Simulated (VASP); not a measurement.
Calculation: PBE GGA, VASP's PBE PAW potentials (set 64) (plane waves; VASP 6.6.1).

VASP ran on this input.

File POSCAR:
```
Ni16HO
1
    4.9722995746     0.0000000000     0.0000000000
    0.0000000000     4.9722995746     0.0000000000
    0.0000000000     0.0000000000    19.2577982219
Ni O H
16 1 1
Direct
  0.2505538911   0.2505538911   0.3655038066
  0.7494461089   0.2505538911   0.3655038066
  0.2505538911   0.7494461089   0.3655038066
  0.7494461089   0.7494461089   0.3655038066
  0.0000000000   0.0000000000   0.4537072361
  0.5000000000   0.0000000000   0.4536577521
  0.0000000000   0.5000000000   0.4536577521
  0.5000000000   0.5000000000   0.4542092848
  0.2476842511   0.2476842511   0.5463964490
  0.7523157489   0.2476842511   0.5463964490
  0.2476842511   0.7523157489   0.5463964490
  0.7523157489   0.7523157489   0.5463964490
  0.0000000000   0.0000000000   0.6410883718
  0.5000000000   0.0000000000   0.6342106224
  0.0000000000   0.5000000000   0.6342106224
  0.5000000000   0.5000000000   0.6323574630
  0.0000000000   0.0000000000   0.7334598807
  0.0000000000   0.0000000000   0.7836239920
```

### INCAR
```
! general
SYSTEM  = Ni16HO
PREC    = Normal
ENCUT   = 400   ! plane-wave cut-off (eV)
LREAL   = .False.   ! projection in real space or not
LASPH   = .True.   ! aspherical one-centre terms

! electronic loop
EDIFF   = 1E-6   ! SCF stop (eV)
NELM    = 100
NELMIN  = 4
ALGO    = Normal   ! blocked Davidson
LMAXMIX = 4

! smearing
ISMEAR  = 1
SIGMA   = 0.1

! functional
GGA     = PE   ! PBE

! spin
ISPIN   = 2   ! spin-polarised
MAGMOM  = 0.8 0.8 0.8 0.8 0.8 0.8 0.8 0.8 0.8 0.8 0.8 0.8 0.8 0.8 0.8 0.8 0.0 0.0

! output
LWAVE   = .False.
LCHARG  = .False.
LORBIT  = 11   ! lm-projected
LVHAR   = .True.

! other
LDIPOL  = .True.
IDIPOL  = 3
DIPOL   = 0.5 0.5 0.5
```

**KPOINTS**
```
kpoints
0
gamma
 5 5 1
0 0 0
```

POTCAR, in this order: Ni O H (PBE.64 set). Program: vasp_std. Read from the step before: WAVECAR.

Output of the run:

**OUTCAR**
```
 ion  position               nearest neighbor table
   1  0.251  0.251  0.366-   6 2.44   7 2.44   5 2.45   8 2.45   2 2.48   3 2.48   3 2.49   2 2.49
  LATTYP: Found a simple tetragonal cell.
 ALAT       =     4.9722995746
 C/A-ratio  =     3.8730164852
 Subroutine PRICEL returns:
 Original cell was already a primitive cell.
 Subroutine GETGRP returns: Found  8 space group operations
The static configuration has the point symmetry C_4v.
The dynamic configuration has the point symmetry C_4v.
The overall configuration has the point symmetry C_4v.
 Subroutine INISYM returns: Found  8 space group operations
 Subroutine IBZKPT returns following result:
 Found      6 irreducible k-points:

 Following reciprocal coordinates:
            Coordinates               Weight
  0.000000  0.000000  0.000000      1.000000
  0.200000  0.000000  0.000000      4.000000
  0.400000  0.000000  0.000000      4.000000
  0.200000  0.200000  0.000000      4.000000
  0.400000  0.200000  0.000000      8.000000
  0.400000  0.400000  0.000000      4.000000
   k-points           NKPTS =      6   k-points in BZ     NKDIM =      6   number of bands    NBANDS=    106
   number of dos      NEDOS =    301   number of ions     NIONS =     18
   total plane-waves  NPLWV =  55296
   dimension x,y,z NGX =    24 NGY =   24 NGZ =   96
   dimension x,y,z NGXF=    48 NGYF=   48 NGZF=  192
   ions per type =              16   1   1
   PREC   = normal    normal or accurate (medium, high low for compatibility)
   ISTART =      1    job   : 0-new  1-cont  2-samecut
   ICHARG =      0    charge: 1-file 2-atom 10-const
   ISPIN  =      2    spin polarized calculation?
   LNONCOLLINEAR =      F non collinear calculations
   LSORBIT =      F    spin-orbit coupling
   INIWAV =      1    electr: 0-lowe 1-rand  2-diag
   ENCUT  =  400.0 eV  29.40 Ry    5.42 a.u.   8.11  8.11 31.40*2*pi/ulx,y,z
   NELM   =    100;   NELMIN=  4; NELMDL=  0     # of ELM steps
   EDIFF  = 0.1E-05   stopping-criterion for ELM
   LREAL  =      F    real-space projection
   NLSPLINE    = F    spline interpolate recip. space projectors
   LMAXMIX     =    4 max onsite mixed and CHGCAR
   VOSKOWN=      0    Vosko Wilk Nusair interpolation
   EDIFFG = 0.1E-04   stopping-criterion for IOM
   NSW    =      0    number of steps for IOM
   NBLOCK =      1;   KBLOCK =      1    inner block; outer block
   IBRION =     -1    ionic relax: 0-MD 1-quasi-New 2-CG
   NFREE  =      0    steps in history (QN), initial steepest desc. (CG)
   ISIF   =      2    stress and relaxation
   ISYM   =      2    0-nonsym 1-usesym 2-fastsym
   TEIN   =    0.0    initial temperature
   TEBEG  =    0.0;   TEEND  =   0.0 temperature during run
   SMASS  =  -3.00    Nose mass-parameter (am)
   PSTRESS=    0.0 pullay stress
   NELECT =     167.0000    total number of electrons
   EFERMI =   0.00;   METHOD = LEGACY
   ISMEAR =     1;   SIGMA  =   0.10  broadening in eV -4-tet -1-fermi 0-gaus
   IALGO  =     38    algorithm
   LDIAG  =      T    sub-space diagonalisation (order eigenvalues)
   IMIX   =      4    mixing-type and parameters
     AMIX     =   0.40;   BMIX     =  1.00
     AMIX_MAG =   1.60;   BMIX_MAG =  1.00
     AMIN     =   0.10
   GGA     = PE    functional components
   VOSKOWN =     0    Vosko Wilk Nusair interpolation
   LHFCALC =     F    Hartree Fock is set to
   LHFONE  =     F    Hartree Fock one center treatment
   AEXX    =    0.0000 exact exchange contribution
   IVDW    =     0    specifies the selected vdW correction
   LEPSILON=     F    determine dielectric tensor
   LRPA    =     F    only Hartree local field effects (RPA)
  energy-cutoff  :      400.00
  volume of cell :      476.13
      direct lattice vectors                 reciprocal lattice vectors
     4.972299575  0.000000000  0.000000000     0.201114190  0.000000000  0.000000000
...
```

File OSZICAR:
```
       N       E                     dE             d eps       ncg     rms          rms(c)
DAV:   1    -0.909891763487E+02   -0.90989E+02   -0.29462E-01  4110   0.634E+00    0.822E+00
DAV:   2    -0.137782681984E+03   -0.46794E+02   -0.48363E+01  3402   0.153E+02    0.763E+01
DAV:   3    -0.955637706585E+02    0.42219E+02   -0.23125E+01  3950   0.631E+01    0.365E+01
DAV:   4    -0.907269971847E+02    0.48368E+01   -0.67556E+00  3884   0.389E+01    0.872E+00
DAV:   5    -0.907684922429E+02   -0.41495E-01   -0.19848E+00  3676   0.193E+01    0.720E+00
DAV:   6    -0.907787385041E+02   -0.10246E-01   -0.11514E+00  2754   0.134E+01    0.770E+00
DAV:   7    -0.907688508918E+02    0.98876E-02   -0.38315E-01  2744   0.707E+00    0.555E+00
DAV:   8    -0.907847283772E+02   -0.15877E-01   -0.10479E-01  2750   0.374E+00    0.351E+00
DAV:   9    -0.908001470504E+02   -0.15419E-01   -0.39173E-02  2898   0.307E+00    0.264E+00
DAV:  10    -0.908108430441E+02   -0.10696E-01   -0.32310E-02  3166   0.269E+00    0.123E+00
DAV:  11    -0.908158080000E+02   -0.49650E-02   -0.22028E-02  2978   0.217E+00    0.118E+00
DAV:  12    -0.908178638731E+02   -0.20559E-02   -0.97028E-03  2634   0.147E+00    0.846E-01
DAV:  13    -0.908185324594E+02   -0.66859E-03   -0.31448E-03  2748   0.819E-01    0.749E-01
DAV:  14    -0.908198393027E+02   -0.13068E-02   -0.11833E-03  2898   0.368E-01    0.508E-01
DAV:  15    -0.908192740309E+02    0.56527E-03   -0.12438E-03  3666   0.406E-01    0.132E-01
DAV:  16    -0.908194879003E+02   -0.21387E-03   -0.57879E-04  2816   0.233E-01    0.207E-01
DAV:  17    -0.908194028720E+02    0.85028E-04   -0.11441E-04  3326   0.111E-01    0.157E-01
DAV:  18    -0.908193951933E+02    0.76787E-05   -0.53985E-05  3226   0.938E-02    0.161E-01
DAV:  19    -0.908191523032E+02    0.24289E-03   -0.35428E-05  3130   0.864E-02    0.105E-01
DAV:  20    -0.908192820330E+02   -0.12973E-03   -0.25296E-05  3408   0.705E-02    0.538E-02
DAV:  21    -0.908197869961E+02   -0.50496E-03   -0.27684E-05  2926   0.376E-02    0.434E-02
DAV:  22    -0.908202655615E+02   -0.47857E-03   -0.26271E-05  2766   0.346E-02    0.294E-02
DAV:  23    -0.908204216811E+02   -0.15612E-03   -0.10825E-05  2462   0.182E-02    0.185E-02
DAV:  24    -0.908205200601E+02   -0.98379E-04   -0.75467E-06  2304   0.162E-02    0.711E-03
DAV:  25    -0.908205399461E+02   -0.19886E-04   -0.28927E-06  1912   0.150E-02    0.103E-02
DAV:  26    -0.908205439980E+02   -0.40518E-05   -0.99414E-07  1632   0.101E-02    0.531E-03
DAV:  27    -0.908205460625E+02   -0.20645E-05   -0.53386E-07  1622   0.479E-03    0.146E-03
DAV:  28    -0.908205468151E+02   -0.75264E-06   -0.15769E-07  1582   0.252E-03
   1 F= -.90820547E+02 E0= -.90820591E+02  d E =0.131973E-03  mag=    11.9239
```

OUTCAR:
```
------------------------ aborting loop because EDIFF is reached ----------------------------------------
  FORCE on cell =-STRESS in cart. coord.  units (eV):
  Direction    XX          YY          ZZ          XY          YZ          ZX
  --------------------------------------------------------------------------------------
  Total       -6.0416461     -6.0416461     -1.4141689      0.0000000     -0.0000000      0.0000000
  in kB      -20.3303409    -20.3303409     -4.7587256      0.0000000     -0.0000000      0.0000000
  external PRESSURE =     -15.1398025 kB  Pullay stress =       0.0000000 kB
  volume of cell :      476.13
      direct lattice vectors                 reciprocal lattice vectors
     4.972299575  0.000000000  0.000000000     0.201114190  0.000000000  0.000000000
     0.000000000  4.972299575  0.000000000     0.000000000  0.201114190  0.000000000
     0.000000000  0.000000000 19.257798222     0.000000000  0.000000000  0.051927016
 POSITION                                       TOTAL-FORCE (eV/Angst)
 -----------------------------------------------------------------------------------
      1.24583      1.24583      7.03880         0.002857      0.002857      0.005882
      3.72647      1.24583      7.03880        -0.002857      0.002857      0.005882
      1.24583      3.72647      7.03880         0.002857     -0.002857      0.005882
      3.72647      3.72647      7.03880        -0.002857     -0.002857      0.005882
      0.00000      0.00000      8.73740         0.000000     -0.000000      0.001691
      2.48615      0.00000      8.73645         0.000000     -0.000000      0.004865
      0.00000      2.48615      8.73645         0.000000     -0.000000      0.004865
      2.48615      2.48615      8.74707         0.000000     -0.000000      0.004130
      1.23156      1.23156     10.52239        -0.000787     -0.000787     -0.004135
      3.74074      1.23156     10.52239         0.000787     -0.000787     -0.004135
      1.23156      3.74074     10.52239        -0.000787      0.000787     -0.004135
      3.74074      3.74074     10.52239         0.000787      0.000787     -0.004135
      0.00000      0.00000     12.34595         0.000000     -0.000000     -0.004441
      2.48615      0.00000     12.21350         0.000000     -0.000000     -0.005590
      0.00000      2.48615     12.21350         0.000000     -0.000000     -0.005590
      2.48615      2.48615     12.17781         0.000000     -0.000000      0.010042
      0.00000      0.00000     14.12482         0.000000     -0.000000      0.017394
      0.00000      0.00000     15.09087         0.000000     -0.000000     -0.034355
 -----------------------------------------------------------------------------------
    total drift:                                0.000000      0.000000      0.048390
  FREE ENERGIE OF THE ION-ELECTRON SYSTEM (eV)
  ---------------------------------------------------
  free  energy   TOTEN  =       -90.8205468151 eV

  energy  without entropy=      -90.8206787879  energy(sigma->0) =      -90.82059081

 total charge

# of ion       s       p       d       tot
------------------------------------------
    1        0.481   0.354   8.318   9.152
    2        0.481   0.354   8.318   9.152
    3        0.481   0.354   8.318   9.152
    4        0.481   0.354   8.318   9.152
    5        0.503   0.511   8.310   9.323
    6        0.501   0.508   8.309   9.317
    7        0.501   0.508   8.309   9.317
    8        0.498   0.507   8.305   9.310
    9        0.500   0.509   8.303   9.311
   10        0.500   0.509   8.303   9.311
   11        0.500   0.509   8.303   9.311
   12        0.500   0.509   8.303   9.311
   13        0.471   0.506   8.287   9.264
   14        0.461   0.343   8.339   9.143
   15        0.461   0.343   8.339   9.143
   16        0.492   0.353   8.335   9.180
   17        1.570   3.535   0.000   5.106
   18        0.613   0.122   0.000   0.734
--------------------------------------------------
tot          9.995  10.685 133.013 153.693

 magnetization (x)

# of ion       s       p       d       tot
------------------------------------------
    1       -0.001  -0.018   0.784   0.765
    2       -0.001  -0.018   0.784   0.765
    3       -0.001  -0.018   0.784   0.765
    4       -0.001  -0.018   0.784   0.765
    5       -0.006  -0.025   0.729   0.697
    6       -0.006  -0.025   0.750   0.718
    7       -0.006  -0.025   0.750   0.718
    8       -0.006  -0.025   0.759   0.728
    9       -0.006  -0.025   0.757   0.727
   10       -0.006  -0.025   0.757   0.727
   11       -0.006  -0.025   0.757   0.727
   12       -0.006  -0.025   0.757   0.727
   13       -0.006  -0.009   0.865   0.849
   14       -0.001  -0.016   0.791   0.774
   15       -0.001  -0.016   0.791   0.774
   16        0.000  -0.020   0.769   0.749
   17        0.008   0.119   0.000   0.128
   18        0.006   0.002   0.000   0.007
--------------------------------------------------
tot         -0.046  -0.210  12.367  12.111
```
(Selected blocks of OUTCAR.)

At this cut-off the stress carries a Pulay error, which pulls relaxed volumes low. The moments were started parallel, and other spin orders were not tried in this run.

The cell is a thin slab with vacuum, built from Ni (fcc): (100) face, OH adsorbed on top of a Ni atom. The C_4v symmetry holds the OH upright; tilted OH and other sites were not tried in this run, so this need not be the most stable geometry.
